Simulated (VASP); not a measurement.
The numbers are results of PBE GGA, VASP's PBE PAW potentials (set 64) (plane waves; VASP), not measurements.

VASP ran on this input.

**INCAR**
```
ALGO = Normal
EDIFF = 1E-6
ENCUT = 400
GGA = PE
ISMEAR = 0
LASPH = .TRUE.
LCHARG = .TRUE.
LMAXMIX = 4
LREAL = .FALSE.
LWAVE = .FALSE.
NELM = 100
PREC = Accurate
SIGMA = 0.05
SYSTEM = Cs3Bi
```

### KPOINTS
```
kpoints
0
Gamma
4 4 4
```

**POSCAR**
```
Cs3Bi
9.5063510
  0.0000000000   0.5000000164   0.5000000164
  0.5000000164   0.0000000000   0.5000000164
  0.5000000164   0.5000000164   0.0000000000
Cs Bi
3 1
Cartesian
  0.2500000082   0.2500000082   0.2500000082
  0.7500000246   0.7500000246   0.7500000246
  0.5000000164   0.5000000164   0.5000000164
  0.0000000000   0.0000000000   0.0000000000
```

POTCAR, in this order: Cs_sv Bi_d (PBE.64 set). Program: vasp_std.

The resulting files:

**OSZICAR**
```
       N       E                     dE             d eps       ncg     rms          rms(c)
DAV:   1     0.348555964767E+03    0.34856E+03   -0.15968E+04   424   0.118E+03
DAV:   2     0.277704948665E+02   -0.32079E+03   -0.31664E+03   533   0.295E+02
DAV:   3    -0.791921029879E+01   -0.35690E+02   -0.35600E+02   420   0.111E+02
DAV:   4    -0.890155175852E+01   -0.98234E+00   -0.98140E+00   536   0.248E+01
DAV:   5    -0.892311102015E+01   -0.21559E-01   -0.21555E-01   534   0.306E+00    0.303E+00
DAV:   6    -0.787393864070E+01    0.10492E+01   -0.27144E+00   436   0.513E+00    0.131E+00
DAV:   7    -0.771527981374E+01    0.15866E+00   -0.11720E+00   492   0.404E+00    0.704E-01
DAV:   8    -0.772316497135E+01   -0.78852E-02   -0.11304E-01   503   0.205E+00    0.285E-01
DAV:   9    -0.772504565268E+01   -0.18807E-02   -0.70508E-02   492   0.861E-01    0.158E-01
DAV:  10    -0.772260668260E+01    0.24390E-02   -0.87651E-03   493   0.457E-01    0.513E-02
DAV:  11    -0.772246725841E+01    0.13942E-03   -0.95916E-04   533   0.978E-02    0.269E-02
DAV:  12    -0.772246855580E+01   -0.12974E-05   -0.89330E-05   508   0.585E-02    0.122E-02
DAV:  13    -0.772245524524E+01    0.13311E-04   -0.79762E-05   407   0.206E-02    0.352E-03
DAV:  14    -0.772245541785E+01   -0.17261E-06   -0.63533E-06   453   0.119E-02
   1 F= -.77224554E+01 E0= -.77224386E+01  d E =-.336701E-04
```

File OUTCAR:
```
------------------------ aborting loop because EDIFF is reached ----------------------------------------
  FORCE on cell =-STRESS in cart. coord.  units (eV):
  Direction    XX          YY          ZZ          XY          YZ          ZX
  --------------------------------------------------------------------------------------
  Total        0.0034620      0.0034620      0.0034620      0.0000000      0.0000000      0.0000000
  in kB        0.0258262      0.0258262      0.0258262      0.0000000      0.0000000      0.0000000
  external PRESSURE =       0.0258262 kB  Pullay stress =       0.0000000 kB
  volume of cell :      214.77
      direct lattice vectors                 reciprocal lattice vectors
     0.000000000  4.753175656  4.753175656    -0.105192830  0.105192830  0.105192830
     4.753175656  0.000000000  4.753175656     0.105192830 -0.105192830  0.105192830
     4.753175656  4.753175656  0.000000000     0.105192830  0.105192830 -0.105192830
 POSITION                                       TOTAL-FORCE (eV/Angst)
 -----------------------------------------------------------------------------------
      2.37659      2.37659      2.37659         0.000000      0.000000      0.000000
      7.12976      7.12976      7.12976        -0.000000     -0.000000     -0.000000
      4.75318      4.75318      4.75318         0.000000     -0.000000     -0.000000
      0.00000      0.00000      0.00000         0.000000     -0.000000     -0.000000
 -----------------------------------------------------------------------------------
    total drift:                               -0.000000     -0.000000     -0.000000
  FREE ENERGIE OF THE ION-ELECTRON SYSTEM (eV)
  ---------------------------------------------------
  free  energy   TOTEN  =        -7.7224554178 eV

  energy  without entropy=       -7.7224217478  energy(sigma->0) =       -7.72243858
```
(Selected blocks of OUTCAR.)

The structure comes from a computed database's Cs3Bi entry (Fm-3m); how it stands against other phases isn't given here. It was relaxed first.
